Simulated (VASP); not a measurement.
Level of theory: LDA (Ceperley-Alder, Perdew-Zunger), VASP's LDA PAW potentials (set 64) (plane waves; VASP).

The input files of a VASP run:

**INCAR**
```
LASPH=.TRUE.   ! aspherical one-centre terms
ISMEAR=0   ! Gaussian
IBRION=2
EDIFF=1E-6
PREC=Accurate
LREAL=.FALSE.   ! projection in real space or not
NSW=30
LWAVE=.FALSE.
SIGMA=0.05   ! width (eV)
LATTICE_CONSTRAINTS=.FALSE. .FALSE. .TRUE.
NELM=100
ENCUT=620
LCHARG=.FALSE.
ALGO=Normal   ! blocked Davidson
ISIF=3   ! ions, shape and volume
EDIFFG=-0.01
SYSTEM=SiC
```

POSCAR:
```
SiC
1
    4.4594777159     0.0000000000     0.0000000000
    0.0000000000     3.1558314117     0.0000000000
    0.0000000000     0.0000000000     3.0381823017
Si C
2 2
Direct
  0.9985878649   0.0000000000   0.0000000000
  0.4985878649   0.5000000000   0.5000000000
  0.2514121351   0.0000000000   0.5000000000
  0.7514121351   0.5000000000   0.0000000000
```

File KPOINTS:
```
Automatic mesh
0
gamma
 5 7 7
```

POTCAR, in this order: Si C (LDA.64 set). Program: vasp_std.

What VASP printed:

OUTCAR:
```
 ion  position               nearest neighbor table
   1  0.999  0.000  0.000-   3 1.89   3 1.89   4 1.92   4 1.92   2 3.13   2 3.13   2 3.13   2 3.13
                             2 3.13   2 3.13   2 3.13   2 3.13
   2  0.499  0.500  0.500-   4 1.89   4 1.89   3 1.92   3 1.92   1 3.13   1 3.13   1 3.13   1 3.13
                             1 3.13   1 3.13   1 3.13   1 3.13
   3  0.251  0.000  0.500-   1 1.89   1 1.89   2 1.92   2 1.92
   4  0.751  0.500  0.000-   2 1.89   2 1.89   1 1.92   1 1.92
  LATTYP: Found a simple orthorhombic cell.
 ALAT       =     3.0381823017
 B/A-ratio  =     1.0387235190
 C/A-ratio  =     1.4678111032
 Subroutine PRICEL returns following result:
  LATTYP: Found a body centered orthorhombic cell.
 ALAT       =     3.0381823017
 B/A-ratio  =     1.0387235190
 C/A-ratio  =     1.4678111032
 Subroutine GETGRP returns: Found  4 space group operations
The static configuration has the point symmetry C_2v.
The dynamic configuration has the point symmetry C_2v.
 Subroutine INISYM returns: Found  4 space group operations
 Subroutine IBZKPT returns following result:
 Found     48 irreducible k-points:

 Following reciprocal coordinates:
            Coordinates               Weight
  0.000000  0.000000  0.000000      1.000000
  0.200000  0.000000  0.000000      2.000000
  0.400000  0.000000  0.000000      2.000000
  0.000000  0.142857  0.000000      2.000000
  0.200000  0.142857  0.000000      4.000000
  0.400000  0.142857  0.000000      4.000000
  0.000000  0.285714  0.000000      2.000000
  0.200000  0.285714  0.000000      4.000000
  0.400000  0.285714  0.000000      4.000000
  0.000000  0.428571  0.000000      2.000000
  0.200000  0.428571  0.000000      4.000000
  0.400000  0.428571  0.000000      4.000000
  0.000000  0.000000  0.142857      2.000000
  0.200000  0.000000  0.142857      4.000000
  0.400000  0.000000  0.142857      4.000000
  0.000000  0.142857  0.142857      4.000000
  0.200000  0.142857  0.142857      8.000000
  0.400000  0.142857  0.142857      8.000000
  0.000000  0.285714  0.142857      4.000000
  0.200000  0.285714  0.142857      8.000000
  0.400000  0.285714  0.142857      8.000000
  0.000000  0.428571  0.142857      4.000000
  0.200000  0.428571  0.142857      8.000000
  0.400000  0.428571  0.142857      8.000000
  0.000000  0.000000  0.285714      2.000000
  0.200000  0.000000  0.285714      4.000000
  0.400000  0.000000  0.285714      4.000000
  0.000000  0.142857  0.285714      4.000000
  0.200000  0.142857  0.285714      8.000000
  0.400000  0.142857  0.285714      8.000000
  0.000000  0.285714  0.285714      4.000000
  0.200000  0.285714  0.285714      8.000000
  0.400000  0.285714  0.285714      8.000000
  0.000000  0.428571  0.285714      4.000000
  0.200000  0.428571  0.285714      8.000000
  0.400000  0.428571  0.285714      8.000000
  0.000000  0.000000  0.428571      2.000000
  0.200000  0.000000  0.428571      4.000000
  0.400000  0.000000  0.428571      4.000000
  0.000000  0.142857  0.428571      4.000000
   k-points           NKPTS =     48   k-points in BZ     NKDIM =     48   number of bands    NBANDS=     12
   number of dos      NEDOS =    301   number of ions     NIONS =      4
   total plane-waves  NPLWV =  28224
   dimension x,y,z NGX =    36 NGY =   28 NGZ =   28
   dimension x,y,z NGXF=    72 NGYF=   56 NGZF=   56
   ions per type =               2   2
   PREC   = accura    normal or accurate (medium, high low for compatibility)
   ISTART =      0    job   : 0-new  1-cont  2-samecut
   ICHARG =      2    charge: 1-file 2-atom 10-const
   ISPIN  =      1    spin polarized calculation?
...
```

OSZICAR:
```
       N       E                     dE             d eps       ncg     rms          rms(c)
DAV:   1     0.377243509007E+02    0.37724E+02   -0.80691E+03  1152   0.133E+03
DAV:   2    -0.335508599886E+02   -0.71275E+02   -0.65223E+02  1652   0.200E+02
DAV:   3    -0.369986028213E+02   -0.34477E+01   -0.34272E+01  1504   0.442E+01
DAV:   4    -0.370456145860E+02   -0.47012E-01   -0.46958E-01  1416   0.595E+00
DAV:   5    -0.370464956232E+02   -0.88104E-03   -0.88088E-03  1472   0.773E-01    0.123E+01
DAV:   6    -0.333040790174E+02    0.37424E+01   -0.11484E+01  1436   0.214E+01    0.562E+00
DAV:   7    -0.332057447052E+02    0.98334E-01   -0.10034E+00  1480   0.669E+00    0.234E+00
DAV:   8    -0.331674602108E+02    0.38284E-01   -0.63221E-02  1352   0.180E+00    0.649E-01
DAV:   9    -0.331630109707E+02    0.44492E-02   -0.88416E-03  1428   0.691E-01    0.127E-01
DAV:  10    -0.331630569198E+02   -0.45949E-04   -0.57025E-04  1372   0.189E-01    0.666E-02
DAV:  11    -0.331630578463E+02   -0.92650E-06   -0.25970E-05  1444   0.464E-02    0.194E-02
DAV:  12    -0.331630564533E+02    0.13930E-05   -0.29533E-06  1352   0.124E-02    0.763E-03
DAV:  13    -0.331630563256E+02    0.12771E-06   -0.10636E-06   892   0.688E-03
   1 F= -.33163056E+02 E0= -.33163056E+02  d E =-.331631E+02
```

### OUTCAR
```
------------------------ aborting loop because EDIFF is reached ----------------------------------------
  FORCE on cell =-STRESS in cart. coord.  units (eV):
  Direction    XX          YY          ZZ          XY          YZ          ZX
  --------------------------------------------------------------------------------------
  Total       -3.7497271     -4.7527454      0.0301441      0.0000000      0.0000000      0.0000000
  in kB     -140.5072154   -178.0916291      1.1295396      0.0000000      0.0000000      0.0000000
  external PRESSURE =    -105.8231016 kB  Pullay stress =       0.0000000 kB
  volume of cell :       42.76
      direct lattice vectors                 reciprocal lattice vectors
     4.459477716  0.000000000  0.000000000     0.224241506  0.000000000  0.000000000
     0.000000000  3.155831412  0.000000000     0.000000000  0.316873708  0.000000000
     0.000000000  0.000000000  3.038182302     0.000000000  0.000000000  0.329144173
  FREE ENERGIE OF THE ION-ELECTRON SYSTEM (eV)
  ---------------------------------------------------
  free  energy   TOTEN  =       -33.1630563256 eV

  energy  without entropy=      -33.1630563256  energy(sigma->0) =      -33.16305633

 reached required accuracy - stopping structural energy minimisation
```
(Selected blocks of OUTCAR.)

The compound is SiC in the zinc blende structure. This cell is a film held at an in-plane strain of +3 % and +3 %.
